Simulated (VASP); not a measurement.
# Al(110): what the settings do to the work function, part 4 of 5

How far does the level below the vacuum of Al(110) depend on the numerical settings, and how far on the functional?

VASP 6.6.1, plane waves and PAW; the level of theory is named at each step.

So far, highest filled level below the vacuum (eV): step 2 (the base run) 4.04; step 3 (another mesh, mesh points along a 3, k-mesh 3×3×1) 4.03; step 11 (a lower cutoff, ENCUT 210) 4.04.

### Step 12. A lower cutoff, ENCUT 280

Level of this step: PBEsol; plane waves and PAW (Al) (VASP).

The input, INCAR:

```
SYSTEM = Al
PREC = Normal
ENCUT = 280
EDIFF = 1E-06
NELM = 120
ISMEAR = 1
SIGMA = 0.1
LREAL = .FALSE.
ALGO = Normal
GGA = PS
NBANDS = 17
LORBIT = 11
LWAVE = .FALSE.
LCHARG = .FALSE.
KPAR = 4
IDIPOL = 3
LDIPOL = .TRUE.
DIPOL = 0.5 0.5 0.5
LVHAR = .TRUE.
LVACPOTAV = .TRUE.
```

The input, POSCAR:

```
Al
1.0
    4.0500000000      0.0000000000      0.0000000000
    0.0000000000      2.8637824638      0.0000000000
    0.0000000000      0.0000000000     26.5913473914
Al
7
Direct
    0.0000000000      0.0000000000      0.3384559597
    0.5000000000      0.5000000000      0.3923039731
    0.0000000000      0.0000000000      0.4461519866
    0.5000000000      0.5000000000      0.5000000000
    0.0000000000      0.0000000000      0.5538480134
    0.5000000000      0.5000000000      0.6076960269
    0.0000000000      0.0000000000      0.6615440403
```

The input, KPOINTS:

```
Automatic mesh
0
Gamma
6 9 1
0 0 0
```

Potentials, in the order of the species: Al (PBE family, release 64).

Run with:

```sh
$ mpirun -np 4 vasp_std
```

The log of the run:

```text
[... set-up lines as in an earlier step ...]
 entering main loop
       N       E                     dE             d eps       ncg     rms          rms(c)
DAV:   1     0.408622430358E+02    0.40862E+02   -0.47663E+03   680   0.525E+02
DAV:   2    -0.256423098474E+02   -0.66505E+02   -0.64543E+02   974   0.117E+02
DAV:   3    -0.280204606272E+02   -0.23782E+01   -0.23272E+01   856   0.242E+01
DAV:   4    -0.281068367693E+02   -0.86376E-01   -0.86303E-01  1205   0.526E+00
[...]
DAV:  22    -0.268381009804E+02   -0.21350E-05   -0.60519E-08   570   0.115E-03    0.122E-04
DAV:  23    -0.268381024881E+02   -0.15077E-05   -0.44334E-08   533   0.803E-04    0.183E-04
DAV:  24    -0.268381027817E+02   -0.29363E-06   -0.14871E-08   522   0.581E-04
 [... a notice as in an earlier step ...]

   1 F= -.26838103E+02 E0= -.26836790E+02  d E =-.393778E-02
```

Run time: 15 s. Hardware: 4 MPI ranks of Intel Xeon Platinum 8488C (Sapphire Rapids), shared host; peak memory 0.67 GiB; 59 s of CPU time.

Parts of OUTCAR (step 12):

```text
  Total       -2.5789460     -2.8817102     -2.5578775     -0.0000000      0.0000000      0.0000000
  in kB      -13.3973050    -14.9701276    -13.2878565     -0.0000000      0.0000000      0.0000000
  external PRESSURE =     -13.8850963 kB  Pullay stress =       0.0000000 kB

 POSITION                                       TOTAL-FORCE (eV/Angst)
 -----------------------------------------------------------------------------------
      0.00000      0.00000      9.00000         0.000000      0.000000      0.441237
      2.02500      1.43189     10.43189         0.000000      0.000000     -0.225848
      0.00000      0.00000     11.86378         0.000000      0.000000     -0.021503
      2.02500      1.43189     13.29567         0.000000      0.000000      0.000000
      0.00000      0.00000     14.72756         0.000000      0.000000      0.021503
      2.02500      1.43189     16.15946         0.000000      0.000000      0.225848
      0.00000      0.00000     17.59135         0.000000      0.000000     -0.441237
 -----------------------------------------------------------------------------------
    total drift:                               -0.000000      0.000000     -0.000000

  FREE ENERGIE OF THE ION-ELECTRON SYSTEM (eV)
  ---------------------------------------------------
  free  energy   TOTEN  =       -26.8381027817 eV

  energy  without entropy=      -26.8341650000  energy(sigma->0) =      -26.83679019

[... 1 part as in an earlier step ...]

[... 2 further parts left out ...]
[key lines of the parts left out:]
E-fermi :   0.4926
```

Numbers from this step:

- electronic cycles: 24
- free energy (TOTEN): -26.84 eV
- energy at zero smearing: -26.84 eV
- Fermi energy: 0.4926 eV
- vacuum levels: 4.531, 4.531 eV
- work functions of the upper and lower face: 4.038, 4.038 eV
- highest filled level below the vacuum: 4.038 eV

Against the base run its depth below the vacuum changes by -0.00 eV and the energy by +3.4 meV an atom.

### Step 13. Another smearing width, SIGMA 0.02

The width trades sharpness at the Fermi level against the mesh needed.

Edit INCAR of step 12 so:

```diff
@@ -2,3 +2,3 @@
 PREC = Normal
-ENCUT = 280
+ENCUT = 350
 EDIFF = 1E-06
@@ -6,3 +6,3 @@
 ISMEAR = 1
-SIGMA = 0.1
+SIGMA = 0.02
 LREAL = .FALSE.
```

POSCAR is that of step 12.

KPOINTS is that of step 12.

Run with:

```sh
$ mpirun -np 4 vasp_std
```

The log of the run:

```text
[... set-up lines as in an earlier step ...]
 entering main loop
       N       E                     dE             d eps       ncg     rms          rms(c)
DAV:   1     0.493555352292E+02    0.49356E+02   -0.52862E+03   680   0.625E+02
DAV:   2    -0.253090385606E+02   -0.74665E+02   -0.72249E+02   992   0.125E+02
DAV:   3    -0.280306783214E+02   -0.27216E+01   -0.26841E+01   876   0.262E+01
DAV:   4    -0.281333902139E+02   -0.10271E+00   -0.10255E+00  1192   0.595E+00
[...]
DAV:  22    -0.268600984594E+02   -0.33352E-05   -0.16647E-07   624   0.167E-03    0.453E-04
DAV:  23    -0.268601002842E+02   -0.18248E-05   -0.13263E-07   544   0.145E-03    0.321E-04
DAV:  24    -0.268601007411E+02   -0.45689E-06   -0.27935E-08   545   0.834E-04
 [... a notice as in an earlier step ...]

   1 F= -.26860101E+02 E0= -.26860125E+02  d E =0.721034E-04
```

The job ended after 19 s (4 MPI ranks; peak memory 0.79 GiB).

OUTCAR, selected parts (step 13):

```text
  Total       -3.2535001     -1.8682869     -2.6393074     -0.0000000      0.0000000      0.0000000
  in kB      -16.9015298     -9.7055189    -13.7108749     -0.0000000      0.0000000      0.0000000
  external PRESSURE =     -13.4393079 kB  Pullay stress =       0.0000000 kB

 POSITION                                       TOTAL-FORCE (eV/Angst)
 -----------------------------------------------------------------------------------
      0.00000      0.00000      9.00000         0.000000      0.000000      0.433234
      2.02500      1.43189     10.43189         0.000000      0.000000     -0.202731
      0.00000      0.00000     11.86378         0.000000      0.000000      0.012074
      2.02500      1.43189     13.29567         0.000000      0.000000      0.000000
      0.00000      0.00000     14.72756         0.000000      0.000000     -0.012074
      2.02500      1.43189     16.15946         0.000000      0.000000      0.202731
      0.00000      0.00000     17.59135         0.000000      0.000000     -0.433234
 -----------------------------------------------------------------------------------
    total drift:                               -0.000000      0.000000     -0.000000

  FREE ENERGIE OF THE ION-ELECTRON SYSTEM (eV)
  ---------------------------------------------------
  free  energy   TOTEN  =       -26.8601007411 eV

  energy  without entropy=      -26.8601728445  energy(sigma->0) =      -26.86012478

[... 2 parts as in an earlier step ...]

[... 1 further part left out ...]
[key lines of the parts left out:]
E-fermi :   0.4770
```

This step gave:

| Quantity | Value |
| --- | --- |
| free energy (TOTEN) | -26.86 eV |
| Fermi energy | 0.477 eV |
| vacuum levels | 4.53, 4.53 eV |
| work functions of the upper and lower face | 4.053, 4.053 eV |
| highest filled level below the vacuum | 4.053 eV |

Against the base run its depth below the vacuum changes by +0.01 eV and the energy by +0.1 meV an atom.

### Step 14. Another smearing width, SIGMA 0.4

Edit INCAR of step 13 so:

```diff
@@ -6,3 +6,3 @@
 ISMEAR = 1
-SIGMA = 0.02
+SIGMA = 0.4
 LREAL = .FALSE.
```

POSCAR is that of step 13.

KPOINTS is that of step 13.

Run with:

```sh
$ mpirun -np 4 vasp_std
```

The log of the run:

```text
[... set-up lines as in an earlier step ...]
 entering main loop
       N       E                     dE             d eps       ncg     rms          rms(c)
DAV:   1     0.493513214802E+02    0.49351E+02   -0.52862E+03   680   0.625E+02
DAV:   2    -0.253166483536E+02   -0.74668E+02   -0.72357E+02   992   0.125E+02
DAV:   3    -0.280260404209E+02   -0.27094E+01   -0.26724E+01   876   0.262E+01
DAV:   4    -0.281281673331E+02   -0.10213E+00   -0.10204E+00  1192   0.594E+00
[...]
DAV:  20    -0.268778005392E+02   -0.92653E-05   -0.46639E-07   617   0.188E-03    0.473E-04
DAV:  21    -0.268778054805E+02   -0.49412E-05   -0.24674E-07   566   0.158E-03    0.296E-04
DAV:  22    -0.268778062517E+02   -0.77129E-06   -0.20226E-08   529   0.791E-04
 [... a notice as in an earlier step ...]

   1 F= -.26877806E+02 E0= -.26870158E+02  d E =-.229450E-01
```

Run time: 21 s. Hardware: 4 MPI ranks; peak memory 0.8 GiB; 80 s of CPU time.

From OUTCAR (step 14):

```text
  Total       -2.5588346     -3.7729198     -1.7136247      0.0000000      0.0000000      0.0000000
  in kB      -13.2928283    -19.5998508     -8.9020679      0.0000000      0.0000000      0.0000000
  external PRESSURE =     -13.9315824 kB  Pullay stress =       0.0000000 kB

 POSITION                                       TOTAL-FORCE (eV/Angst)
 -----------------------------------------------------------------------------------
      0.00000      0.00000      9.00000         0.000000     -0.000000      0.369850
      2.02500      1.43189     10.43189         0.000000     -0.000000     -0.241131
      0.00000      0.00000     11.86378         0.000000     -0.000000     -0.044042
      2.02500      1.43189     13.29567         0.000000     -0.000000     -0.000000
      0.00000      0.00000     14.72756         0.000000     -0.000000      0.044042
      2.02500      1.43189     16.15946         0.000000      0.000000      0.241131
      0.00000      0.00000     17.59135         0.000000     -0.000000     -0.369850
 -----------------------------------------------------------------------------------
    total drift:                               -0.000000      0.000000     -0.000000

  FREE ENERGIE OF THE ION-ELECTRON SYSTEM (eV)
  ---------------------------------------------------
  free  energy   TOTEN  =       -26.8778062517 eV

  energy  without entropy=      -26.8548612497  energy(sigma->0) =      -26.87015792

[... 2 parts as in an earlier step ...]

[... 1 further part left out ...]
[key lines of the parts left out:]
E-fermi :   0.4797
```

Numbers from this step:

* electronic cycles: 22
* free energy (TOTEN): -26.88 eV
* energy at zero smearing: -26.87 eV
* Fermi energy: 0.4797 eV
* vacuum levels: 4.545, 4.545 eV
* work functions of the upper and lower face: 4.065, 4.065 eV
* highest filled level below the vacuum: 4.065 eV

Against the base run its depth below the vacuum changes by +0.03 eV and the energy by -1.3 meV an atom.

### Step 15. The ladder

Times are for 4 MPI ranks of Intel Xeon Platinum 8488C (Sapphire Rapids), shared host. The runs compared:

```csv
no.,run,electronic cycles,cutoff used less the lowest (eV),free energy (TOTEN) (eV),pressure (GPa),highest filled level below the vacuum (eV),time,memory (GiB)
1,base run,24,140,-26.86,-1.383,4.039,24 s,0.79
2,series over the cutoff,23,0,-26.78,-1.341,4.037,9.4 s,0.55
3,series over the cutoff,24,70,-26.84,-1.389,4.038,15 s,0.67
4,series over the smearing,24,140,-26.86,-1.344,4.053,19 s,0.79
5,series over the smearing,22,140,-26.88,-1.393,4.065,21 s,0.8
```

### Step 16. Another level, functional LDA, disp none

This step: LDA; plane waves and PAW (Al) (VASP 6.6.1).

Beside the numerical settings stands the choice of exchange and correlation.

Edit INCAR of step 14 so:

```diff
@@ -6,6 +6,6 @@
 ISMEAR = 1
-SIGMA = 0.4
+SIGMA = 0.1
 LREAL = .FALSE.
 ALGO = Normal
-GGA = PS
+GGA = CA
 NBANDS = 17
```

POSCAR is that of step 14.

KPOINTS is that of step 14.

Run with:

```sh
$ mpirun -np 4 vasp_std
```

The log of the run:

```text
[banner, memory and clock lines left out]
running    4 mpi-ranks, on    1 nodes
 distrk:  each k-point on    1 cores,    4 groups
 distr:  one band on    1 cores,    1 groups

 POSCAR found type information on POSCAR Al
 POSCAR found :  1 types and       7 ions
 [... a notice as in an earlier step ...]

 LDA part: xc-table for (Slater(with rela. corr.)+CA(PZ))
 , standard interpolation
 POSCAR, INCAR and KPOINTS ok, starting setup
 FFT: planning ... GRIDC
 FFT: planning ... GRID_SOFT
 FFT: planning ... GRID
 WAVECAR not read
 entering main loop
       N       E                     dE             d eps       ncg     rms          rms(c)
DAV:   1     0.490669527587E+02    0.49067E+02   -0.52898E+03   680   0.625E+02
DAV:   2    -0.257737049976E+02   -0.74841E+02   -0.72437E+02   984   0.126E+02
DAV:   3    -0.285728987272E+02   -0.27992E+01   -0.27597E+01   887   0.267E+01
DAV:   4    -0.286866014978E+02   -0.11370E+00   -0.11354E+00  1208   0.618E+00
DAV:   5    -0.286889443779E+02   -0.23429E-02   -0.23428E-02  1131   0.726E-01    0.319E+00
DAV:   6    -0.276576793299E+02    0.10313E+01   -0.47610E+00   727   0.816E+00    0.180E+00
DAV:   7    -0.275109989489E+02    0.14668E+00   -0.76020E-01   823   0.443E+00    0.108E+00
DAV:   8    -0.274341345877E+02    0.76864E-01   -0.29652E-01   802   0.206E+00    0.375E-01
DAV:   9    -0.274297265238E+02    0.44081E-02   -0.25303E-02   845   0.776E-01    0.219E-01
DAV:  10    -0.274275788558E+02    0.21477E-02   -0.48731E-03   977   0.324E-01    0.123E-01
DAV:  11    -0.274273687457E+02    0.21011E-03   -0.14123E-03   877   0.152E-01    0.463E-02
DAV:  12    -0.274278732032E+02   -0.50446E-03   -0.31921E-04   867   0.845E-02    0.242E-02
DAV:  13    -0.274285282643E+02   -0.65506E-03   -0.54745E-04   752   0.720E-02    0.200E-02
DAV:  14    -0.274290121509E+02   -0.48389E-03   -0.10207E-04   819   0.407E-02    0.728E-03
DAV:  15    -0.274293269919E+02   -0.31484E-03   -0.62576E-05   785   0.242E-02    0.524E-03
DAV:  16    -0.274294781154E+02   -0.15112E-03   -0.14786E-05   808   0.140E-02    0.249E-03
DAV:  17    -0.274295220935E+02   -0.43978E-04   -0.52981E-06   719   0.789E-03    0.217E-03
DAV:  18    -0.274295339395E+02   -0.11846E-04   -0.19033E-06   631   0.425E-03    0.990E-04
DAV:  19    -0.274295369135E+02   -0.29740E-05   -0.21079E-07   613   0.236E-03    0.588E-04
DAV:  20    -0.274295546592E+02   -0.17746E-04   -0.16836E-06   567   0.294E-03    0.103E-03
DAV:  21    -0.274295587251E+02   -0.40660E-05   -0.13642E-07   551   0.155E-03    0.317E-04
DAV:  22    -0.274295611918E+02   -0.24667E-05   -0.97816E-08   543   0.127E-03    0.151E-04
DAV:  23    -0.274295617348E+02   -0.54298E-06   -0.25280E-08   538   0.807E-04
 [... a notice as in an earlier step ...]

   1 F= -.27429562E+02 E0= -.27428675E+02  d E =-.266116E-02
```

It took 18 s on 4 MPI ranks; peak memory 0.71 GiB; 67 s of CPU time.

Parts of OUTCAR (step 16):

```text
   NELECT =      21.0000    total number of electrons

 E-fermi :   0.3730

 k-point     1 :       0.0000    0.0000    0.0000
  band No.  band energies     occupation
    ...
      7      -1.5684      2.00000
      8      -1.2639      2.00000
      9      -0.8299      2.00000
     10       0.1736      2.01629
     11       0.1786      2.01909
     12       0.5240     -0.05440
     13       1.8648     -0.00000
     14       2.0694     -0.00000
     15       2.8533      0.00000
     16       3.7117      0.00000
    ...

  Total       -3.3999760     -3.5383313     -3.4409504      0.0000000      0.0000000      0.0000000
  in kB      -17.6624537    -18.3811926    -17.8753108      0.0000000      0.0000000      0.0000000
  external PRESSURE =     -17.9729857 kB  Pullay stress =       0.0000000 kB

 POSITION                                       TOTAL-FORCE (eV/Angst)
 -----------------------------------------------------------------------------------
      0.00000      0.00000      9.00000        -0.000000     -0.000000      0.529522
      2.02500      1.43189     10.43189        -0.000000      0.000000     -0.198626
      0.00000      0.00000     11.86378        -0.000000      0.000000     -0.010074
      2.02500      1.43189     13.29567        -0.000000      0.000000      0.000000
      0.00000      0.00000     14.72756        -0.000000      0.000000      0.010074
      2.02500      1.43189     16.15946         0.000000      0.000000      0.198626
      0.00000      0.00000     17.59135        -0.000000      0.000000     -0.529522
 -----------------------------------------------------------------------------------
    total drift:                               -0.000000     -0.000000      0.000000

  FREE ENERGIE OF THE ION-ELECTRON SYSTEM (eV)
  ---------------------------------------------------
  free  energy   TOTEN  =       -27.4295617348 eV

  energy  without entropy=      -27.4269005753  energy(sigma->0) =      -27.42867468

 vacuum level on the upper side and lower side of the slab         4.522         4.522

[... 9 parts as in an earlier step ...]

[... 9 further parts left out ...]
```

The PAW data sets were made with PBE, though LDA sets exist; this is a small mismatch.

This step gave:

```yaml
electronic_cycles: 23
free_energy_toten: -27.43 eV
energy_at_zero_smearing: -27.43 eV
fermi_energy: 0.373 eV
vacuum_levels: 4.522, 4.522 eV
work_functions_of_the_upper_and_lower_face: 4.149, 4.149 eV
highest_filled_level_below_the_vacuum: 4.149 eV
```

Force by atom:

```csv
atom,x (eV/Å),y (eV/Å),z (eV/Å),size
Al1,0.000,0.000,0.530,0.530
Al2,0.000,0.000,-0.199,0.199
Al3,0.000,0.000,-0.010,0.010
Al4,0.000,0.000,0.000,0.000
Al5,0.000,0.000,0.010,0.010
Al6,0.000,0.000,0.199,0.199
Al7,0.000,0.000,-0.530,0.530
```

Against the base run its depth below the vacuum changes by +0.11 eV.

### Step 17. Another level, functional PBE, disp none

This step: PBE; plane waves and PAW (Al) (VASP 6.6.1).

Edit INCAR of step 16 so:

```diff
@@ -9,3 +9,3 @@
 ALGO = Normal
-GGA = CA
+GGA = PE
 NBANDS = 17
```

POSCAR is that of step 16.

KPOINTS is that of step 16.

Run with:

```sh
$ mpirun -np 4 vasp_std
```

The log of the run:

```text
[banner, memory and clock lines left out]
running    4 mpi-ranks, on    1 nodes
[...]
LDA part: xc-table for (Slater+PW92), standard interpolation
 POSCAR, INCAR and KPOINTS ok, starting setup
[...]
entering main loop
       N       E                     dE             d eps       ncg     rms          rms(c)
DAV:   1     0.515598153691E+02    0.51560E+02   -0.52810E+03   680   0.625E+02
DAV:   2    -0.230775100259E+02   -0.74637E+02   -0.72259E+02   992   0.125E+02
DAV:   3    -0.257870599135E+02   -0.27095E+01   -0.26736E+01   871   0.261E+01
DAV:   4    -0.258904947795E+02   -0.10343E+00   -0.10332E+00  1184   0.599E+00
[...]
DAV:  22    -0.246936273376E+02   -0.25247E-05   -0.60295E-08   572   0.114E-03    0.176E-04
DAV:  23    -0.246936291309E+02   -0.17932E-05   -0.10678E-07   544   0.104E-03    0.164E-04
DAV:  24    -0.246936292876E+02   -0.15669E-06   -0.99214E-09   498   0.579E-04
 [... a notice as in an earlier step ...]

   1 F= -.24693629E+02 E0= -.24692406E+02  d E =-.367019E-02
```

Run time: 23 s. Hardware: 4 MPI ranks; peak memory 0.79 GiB; 88 s of CPU time.

Parts of OUTCAR (step 17):

```text
  Total       -1.5197971     -1.7587814     -1.7433392     -0.0000000      0.0000000      0.0000000
  in kB       -7.8951576     -9.1366513     -9.0564309     -0.0000000      0.0000000      0.0000000
  external PRESSURE =      -8.6960799 kB  Pullay stress =       0.0000000 kB

 POSITION                                       TOTAL-FORCE (eV/Angst)
 -----------------------------------------------------------------------------------
      0.00000      0.00000      9.00000        -0.000000      0.000000      0.368902
      2.02500      1.43189     10.43189        -0.000000     -0.000000     -0.250237
      0.00000      0.00000     11.86378         0.000000      0.000000     -0.012019
      2.02500      1.43189     13.29567         0.000000      0.000000      0.000000
      0.00000      0.00000     14.72756         0.000000      0.000000      0.012019
      2.02500      1.43189     16.15946        -0.000000      0.000000      0.250237
      0.00000      0.00000     17.59135         0.000000      0.000000     -0.368902
 -----------------------------------------------------------------------------------
    total drift:                               -0.000000      0.000000     -0.000000

  FREE ENERGIE OF THE ION-ELECTRON SYSTEM (eV)
  ---------------------------------------------------
  free  energy   TOTEN  =       -24.6936292876 eV

  energy  without entropy=      -24.6899590956  energy(sigma->0) =      -24.69240589

[... 2 parts as in an earlier step ...]

[... 1 further part left out ...]
[key lines of the parts left out:]
E-fermi :   0.5384
```

Against the base run its depth below the vacuum changes by -0.05 eV.

[end of part 4 of 5]

[Lines on the potential files, build, host, timing and source positions are cut from VASP's logs without a mark.]

[Logs are printed without paths, hosts, clocks, repeated set-up lines and the standing remarks that a program may print on its own settings, such as how far it seeks lower states.]

[Hosts, paths, dates, database ids (printed as entryN), source tags and the programs' standing remarks are cut or masked in the printed files.]

[Runs that stopped without an error message from VASP are left out.]

[In band tables of VASP the shares of atoms and orbitals are scaled to a sum of 1 inside the atoms' spheres.]
